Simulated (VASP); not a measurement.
Method: r2SCAN meta-GGA, VASP's PBE PAW potentials (set 64) (plane waves; VASP).

VASP input:

**KPOINTS**
```
Regular mesh
0
Gamma
  9 9 9
0 0 0
```

### POSCAR
```
CuF
1
    0.0000000000     2.1823840000     2.1823840000
    2.1823840000     0.0000000000     2.1823840000
    2.1823840000     2.1823840000     0.0000000000
Cu F
1 1
Direct
  0.0000000000   0.0000000000   0.0000000000
  0.2500000000   0.2500000000   0.2500000000
```

### INCAR
```
SYSTEM = CuF
PREC = Accurate
ENCUT = 520
EDIFF = 1E-6
NELM = 100
ALGO = Normal
LREAL = .FALSE.
LASPH = .TRUE.
ISMEAR = 0
SIGMA = 0.05
METAGGA = R2SCAN
LMIXTAU = .TRUE.
LMAXMIX = 4
LWAVE = .FALSE.
LCHARG = .FALSE.
IBRION = 2
ISIF = 3
NSW = 60
EDIFFG = -0.01
```

POTCAR, in this order: Cu F (PBE.64 set). Program: vasp_std.

Energy and stress use the plane-wave basis of the starting cell.

Task: Estimate the energy per atom (σ→0), volume per atom, band gap (on the k-mesh).

Result: 
```yaml
energy per atom (σ→0): -7.875 eV/atom
band gap (on the k-mesh): none (metal, semimetal or under 0.01 eV)
volume_per_atom: 13.29 Å³/atom
```

OSZICAR:
```
...
DAV:   1    -0.157516592421E+02   -0.12428E-02   -0.17858E-02   910   0.281E+00    0.285E-01
DAV:   2    -0.157508500095E+02    0.80923E-03   -0.82265E-03   910   0.217E+00    0.126E-01
DAV:   3    -0.157504902674E+02    0.35974E-03   -0.18684E-03   910   0.126E+00    0.541E-02
DAV:   4    -0.157504587458E+02    0.31522E-04   -0.53991E-05  1078   0.198E-01    0.239E-02
DAV:   5    -0.157504387609E+02    0.19985E-04   -0.11184E-05  1380   0.868E-02    0.593E-03
DAV:   6    -0.157504422019E+02   -0.34410E-05   -0.25827E-06   814   0.320E-02    0.343E-03
DAV:   7    -0.157504417907E+02    0.41121E-06   -0.14347E-06   550   0.214E-02
   6 F= -.15750442E+02 E0= -.15749568E+02  d E =-.322414E-04
```

The structure was generated: CuF was put into the zinc blende type (F-43m), which need not be its known phase. This run relaxes it. Symmetry was kept, so distortions that lower it aren't found.
